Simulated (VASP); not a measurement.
Band gaps of CdCl2 (space group R-3m) from VASP (PAW), without and with spin-orbit coupling. Semilocal levels are at their own relaxed cell, hybrids and mBJ at PBE's; 0.00 means no gap at that level.

The cell of the LDA run:

```yaml
crystal:
  lattice:
    - [1.88241, 1.08681, 5.61530]
    - [-1.88241, 1.08681, 5.61530]
    - [0.00000, -2.17362, 5.61530]
  atoms:
    - { symbol: Cd, position: [0.00000, 0.00000, 0.00000] }
    - { symbol: Cl, position: [0.75117, 0.75117, 0.75117] }
    - { symbol: Cl, position: [0.24883, 0.24883, 0.24883] }
```

| level | gap without SOC (eV) | gap with SOC (eV) | shift (eV) |
|---|---|---|---|
| LDA | 3.30 | ? | ? |
| PBEsol | 3.54 | ? | ? |

Q: Fill in the missing entries.

A: 
- LDA, gap with SOC (eV): 3.29
- LDA, shift (eV): -0.01
- PBEsol, gap with SOC (eV): 3.53
- PBEsol, shift (eV): -0.01

Only levels that ran to the end are used. Left out are those held back, those with too coarse a band path, GW runs whose mesh misses a band edge, hybrids' fits of cells that aren't cubic and levels without matching references; a question may draw on a part of the rest.

The structure comes from a computed database's CdCl2 entry (R-3m); how it stands against other phases isn't given here.
